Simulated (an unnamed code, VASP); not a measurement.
# TiTeSe: VASP beside the unnamed code, part 2 of 2

Wanted: the spread between two codes on one cell, functional and k mesh. The cell is taken from a series of runs on this material, whose earlier steps may have relaxed, scaled, displaced or heated it; both programs get it as it stands.

VASP 6.6.1 and the unnamed code.

So far: The starting structure; VASP: zone-centre phonons, PBEsol.

## 3. The unnamed code: zone-centre phonons, PBEsol

Level of this step: the unnamed code beside VASP: Kohn-Sham DFT, plane waves, PBEsol (unnamed code).

The unnamed code runs on its PAW soft_1 files.

The same cell, functional, mesh and smearing now go to the unnamed code, which takes its cutoff from its data sets.

Contents of input.yaml:

```yaml
crystal:
  lattice:
    - [3.5700281122, 0.0, 0.0]
    - [-1.7850140561, 3.1844870886, 0.0]
    - [0.0, 0.0, 30.0]
  atoms:
    - { symbol: Ti, position: [0.0004663467, 0.0009326934, 0.3370798636] }
    - { symbol: Se, position: [0.330745696, 0.6614913919, 0.3836142824] }
    - { symbol: Te, position: [0.6687879574, 0.3375759148, 0.2759725205] }
  periodic: [true, true, false]
kpoints:
  mp_grid: { grid: [15, 15, 1] }
hamiltonian:
  xc: pbesol
  pseudopotentials: { kind: paw, paw: { folder: soft_1 }, xc_functional: pbe }
scf:
  occupations: { method: methfessel_paxton, width: 0.2 }
output:
  eigenvalues: true
phonons:
  method: dfpt
```

Run with:

```console
$ dft run input.yaml --threads 4 --pin off --max-ram 16384MiB --backend cpu --events-out ev --progress --plain --runs-dir out
```

Numbers of over 12 decimals in the logs are rounded to 6 here.

The program printed:

```text
zone centre: on kpoints.mp_grid the ground state, and the responses unless they are solved on pairs of k-points, stand on 64 of the mesh's 225 k-points, reduced under 2 symmetry operations, with k and −k counted as one. Each operation leaves every solved displacement unchanged or reverses it
Engine: dft, aarch64-unknown-linux-gnu
Pseudopotentials: kind: paw
Pseudopotential: Ti, paw, valence charge 12, recommended cutoff 420 eV (normal), soft_1/Ti.paw
Pseudopotential: Se, paw, valence charge 16, recommended cutoff 420 eV (normal), soft_1/Se.paw
Pseudopotential: Te, paw, valence charge 16, recommended cutoff 420 eV (normal), soft_1/Te.paw
Functional definition: PBEsol
  exchange = pbesol_x
  correlation = pbesol_c
Crystal: 3 atoms, lattice volume = 341.061 Å³
Basis set: ecut = 420 eV, 6599 PW (Γ), exchange–correlation on 60×60×432 points (8 copies of the dense FFT grid, shifted against one another)
Bands: 27, of which v1, the nominal top of the filled ones, is band 22 counted from 1 (21 counted from 0)
Symmetry: 2 space group operations
k-points: 64 of 225 (time reversal used)
Non-local potential: Ti, projectors of the file, l = 0: 3, l = 1: 2, l = 2: 3, l = 3: 1
Non-local potential: Se, projectors of the file, l = 0: 2, l = 1: 2, l = 2: 3, l = 3: 1
Non-local potential: Te, projectors of the file, l = 0: 2, l = 1: 2, l = 2: 2, l = 3: 1
PAW form: soft (Blöchl's): semilocal exchange-correlation on the pseudo side does not see the compensation charge
PAW frozen core: Ti, regenerated for the run's functional, and the local potential with it (the file was generated under x = pbe(κ = 0.804, μ = 0.219515), c = pbe(β = 0.066725))
PAW frozen core: Se, regenerated for the run's functional, and the local potential with it (the file was generated under x = pbe(κ = 0.804, μ = 0.219515), c = pbe(β = 0.066725))
PAW frozen core: Te, regenerated for the run's functional, and the local potential with it (the file was generated under x = pbe(κ = 0.804, μ = 0.219515), c = pbe(β = 0.066725))
PAW one-centre angular grid: Ti, 590 points (default); XC on 64 Gauss nodes
PAW one-centre angular grid: Se, 590 points (default); XC on 64 Gauss nodes
PAW one-centre angular grid: Te, 590 points (default); XC on 64 Gauss nodes
Initial density: superposition of atomic densities (neutral atoms: chi_scale 0, normalization atom)
Initial wavefunctions: pseudopotential atomic-orbital guess
Functional: x = pbesol(κ = 0.804, μ = 0.123457), c = pbesol(β = 0.046)
SCF iter   1: F=—  HF=-14802.907345 eV  |F-HF|=—  |Δ(HF+E_count)|=         —  Δρ=1.70e-2  dr2=1.98e0  ethr=3.10e-3  ⟨swp⟩=13.4  Hψ=11500  notcnv=0
preconditioner: auto → LDOS  [metal: Δε(μ)=0.043 eV  Ē_g=7.048 eV  σ=0.200 eV  W_gap=0.18  n_scr=18 (ndim 8)  ℏωp=8.0 eV  f_vac=0.754  D(μ)=1.24/eV (n_scr^D=6)  β→1.0]
SCF iter   2: F=—  HF=-14803.264763 eV  |F-HF|=—  |Δ(HF+E_count)|=   3.57e-1  S|Δr|=    0.00e0  Δρ=1.44e-2  dr2=5.77e0  ethr=3.10e-3  ⟨swp⟩=4.9  Hψ=4954  notcnv=0  recentre
SCF iter   3: F=—  HF=-14802.457683 eV  |F-HF|=—  |Δ(HF+E_count)|=   8.07e-1  S|Δr|=    0.00e0  Δρ=4.64e-3  dr2=3.52e-1  ethr=3.10e-3  ⟨swp⟩=4.2  Hψ=4383  notcnv=0
SCF iter   4: F=—  HF=-14802.423934 eV  |F-HF|=—  |Δ(HF+E_count)|=   3.37e-2  S|Δr|=    0.00e0  Δρ=2.11e-3  dr2=2.45e-2  ethr=8.01e-4  ⟨swp⟩=2.0  Hψ=2472  notcnv=0
SCF iter   5: F=—  HF=-14802.422928 eV  |F-HF|=—  |Δ(HF+E_count)|=   1.01e-3  S|Δr|=    0.00e0  Δρ=6.60e-4  dr2=1.84e-3  ethr=5.58e-5  ⟨swp⟩=3.1  Hψ=3390  notcnv=0
SCF iter   6: F=—  HF=-14802.422689 eV  |F-HF|=—  |Δ(HF+E_count)|=   2.39e-4  S|Δr|=    0.00e0  Δρ=2.83e-4  dr2=2.09e-4  ethr=4.19e-6  ⟨swp⟩=3.4  Hψ=3501  notcnv=0
SCF iter   7: F=—  HF=-14802.422756 eV  |F-HF|=—  |Δ(HF+E_count)|=   6.66e-5  S|Δr|=    0.00e0  Δρ=6.26e-5  dr2=1.67e-5  ethr=4.74e-7  ⟨swp⟩=3.2  Hψ=3378  notcnv=0
SCF iter   8: F=—  HF=-14802.422754 eV  |F-HF|=—  |Δ(HF+E_count)|=   1.92e-6  S|Δr|=    0.00e0  Δρ=1.78e-5  dr2=1.04e-6  ethr=3.80e-8  ⟨swp⟩=3.1  Hψ=3070  notcnv=0
SCF iter   9: F=—  HF=-14802.422742 eV  |F-HF|=—  |Δ(HF+E_count)|=   1.22e-5  S|Δr|=    0.00e0  Δρ=3.64e-6  dr2=6.50e-8  ethr=2.37e-9  ⟨swp⟩=2.8  Hψ=3339  notcnv=0
SCF iter  10: F=—  HF=-14802.422742 eV  |F-HF|=—  |Δ(HF+E_count)|=   3.13e-7  S|Δr|=    0.00e0  Δρ=1.28e-6  dr2=7.65e-9  ethr=1.48e-10  ⟨swp⟩=3.9  Hψ=3902  notcnv=0
SCF iter  11: F=—  HF=-14802.422742 eV  |F-HF|=—  |Δ(HF+E_count)|=   3.40e-8  S|Δr|=    0.00e0  Δρ=2.45e-7  dr2=1.30e-10  ethr=1.74e-11  ⟨swp⟩=2.5  Hψ=3261  notcnv=0
SCF iter  12: F=-14802.422742 eV  HF=-14802.422742 eV  |F-HF|=7.97e-10  |Δ(HF+E_count)|=   2.86e-9  S|Δr|=    0.00e0  Δρ=5.74e-8  dr2=8.23e-12  ethr=1.00e-12  ⟨swp⟩=14.1  Hψ=14941  notcnv=0
SCF 1 converged in 12 iterations: F = -14802.422742 eV  dr2 = 8.23e-12
  greatest PAW one-centre occupation: 1.000 electrons in one spin orbital (limit 2), on the Se atom at site 1 (counted from 0), in its partial waves of l = 2
DFPT response loops at Γ: preconditioner auto → none (partly filled bands, converged f_vac=0.762); β = 0.50; Broyden in place of MSR1
SCF converged after 12 iterations
Stability not checked: this state was not tested for a lower state beside it, because cold or Methfessel-Paxton smearing, or corrected tetrahedra, fill the levels in a way that the test cannot read (fill_not_monotonic; see scf.lower_state_search)
Free energy (F): -14802.422742 eV
Harris-Foulkes:  -14802.422742 eV  (|F-HF|=7.97e-10)
Internal energy: -14802.423650 eV  (E = F + TS)
E sigma→0 (E₀):  -14802.422969 eV
Entropy (-TS):   0.000908 eV (0.303 meV/atom)
Fermi energy:    -4.929626 eV
Step filling:    the computed levels leave a gap of 0.0261 eV = 0.1 smearing widths at the electron count; against every level under it full and every level over it empty, smearing changes F+E_penalty+E_count by +1.091 meV and its σ→0 estimate by +0.864 meV
--- Per-component energies (eV) ---
  E_band       = -1453.684903
  E_kinetic    = 563.407239
  E_local      = -94730.683560  (includes V_loc(G=0)·N_el)
  E_nonlocal   = -222.728945
  E_hartree    = 47016.071162
  E_xc         = -321.454487
  E_vxc        = -337.318909  (∫ρ·V_xc dr)
  E_paw        = -7696.889256  (= ΣΔE_a)
  E_vpaw       = -758.502765  (= ΣTr[D̂ρ^β])
  E_aug_tail   = -0.000357  (compensation charges beyond the density's cutoff)
  E_ewald      = 40588.331907
  E_core_change = 1.522648  (= ΣΔE_core)
  E_smearing   = 0.000908  (= −TS)
  E_closure    = -0.000000  (closes the sum)
  Σ components = -14802.422742   (vs F -14802.422742, Δ=0.00e0)
--- Band table (eV; the first three rows and the last of 64) ---
  k-point 0: bands = [... 18 lower, -7.1702, -6.6839, -4.6685, -4.5473, -4.1369, -4.0765, -3.8332, -1.4629, ... 1 higher]
  k-point 1: bands = [... 18 lower, -7.1613, -6.5267, -5.0117, -4.6993, -4.3880, -3.7944, -3.7114, -1.7970, ... 1 higher]
  k-point 2: bands = [... 18 lower, -7.1408, -6.3316, -5.8317, -4.9762, -4.5027, -3.6404, -3.5323, -2.3301, ... 1 higher]
  k-point 63: bands = [... 18 lower, -7.8808, -7.7997, -7.0886, -6.6430, -4.3500, -3.8122, -3.4604, -2.7091, ... 1 higher]
--- Phonons (Γ-DFPT): 9 representative perturbations + reference, on 64 of 225 k-points (Σ response iterations 41) ---
  k mesh reduced under 2 symmetry operations, with k and −k counted as one. Each operation leaves every solved displacement unchanged or reverses it
  ASR residual: 8.114e-5 → 0.000e0 eV/Å²; symmetrization residual: 2.135e-5 eV/Å²
  ASR residual per site (eV/Å²): 5.35e-5 2.63e-5 8.11e-5
  Γ frequencies (cm⁻¹): 0.00 0.00 0.00 103.80 104.10 157.86 189.18 193.95 306.91
  non-analytic LO–TO correction: not included (Born effective charges unavailable; polar crystals: no LO–TO splitting at Γ)
```

Wall time 2.7 min (4 threads of Arm Neoverse V2, shared host); peak memory 2.3 GiB.

## 4. Comparison

Known differences besides the potentials themselves: the unnamed code cuts the interaction across the vacuum, VASP repeats the sheet without a dipole correction; the data sets hold 44 valence electrons in the unnamed code (on its PAW soft_1 files) and 24 in VASP; the cutoff is 420 eV in the unnamed code and 500 eV in VASP; the unnamed code makes its cores anew for this functional, VASP keeps those of its PBE data sets. Total energies have different zeros and are not compared.

The two programs side by side:

```
             quantity  unnamed  VASP  difference
optical mode 1 (cm⁻¹)   103.8  104.3     -0.43 %
optical mode 2 (cm⁻¹)   104.1  104.5     -0.42 %
optical mode 3 (cm⁻¹)   157.9  158.0     -0.07 %
optical mode 4 (cm⁻¹)   189.2  190.6     -0.74 %
optical mode 5 (cm⁻¹)   193.9  195.9     -1.01 %
optical mode 6 (cm⁻¹)   306.9  307.7     -0.26 %
```

Modes are paired by rising frequency, not by their patterns, so a pair may set unlike modes beside each other; they are those without the splitting of longitudinal modes. Where the cell holds vacuum, a pressure given here is an average over it and none of the material.

## 5. What came out

| Property | Result |
| --- | --- |
| r.m.s. difference of the optical zone-centre modes, each program's sorted by frequency (zone-centre phonons, PBEsol) | 1.1 cm⁻¹ |
| difference in optical mode 5 (zone-centre phonons, PBEsol) | -1.0 % |

The r.m.s. difference of the optical zone-centre modes, each program's sorted by frequency is 1.1 cm⁻¹ (zone-centre phonons, PBEsol). The data sets hold unlike numbers of valence electrons (44 in the unnamed code and 24 in VASP), so part of the differences may come from the potentials. Among the rows given in per cent, the largest difference of the zone-centre phonons, PBEsol pair is in optical mode 5, -1.0 %. Such differences can come from data sets, numerical settings and the points named under the comparisons, not from the functional's error against experiment.

[Lines on the potential files, build, host, timing and source positions are cut from VASP's logs without a mark.]

[Logs are printed without paths, hosts, clocks, repeated set-up lines and the standing remarks that a program may print on its own settings, such as how far it seeks lower states.]

[Hosts, paths, dates, database ids (printed as entryN), source tags and the programs' standing remarks are cut or masked in the printed files.]

[VASP runs that did not converge can be left out without a line of their own.]
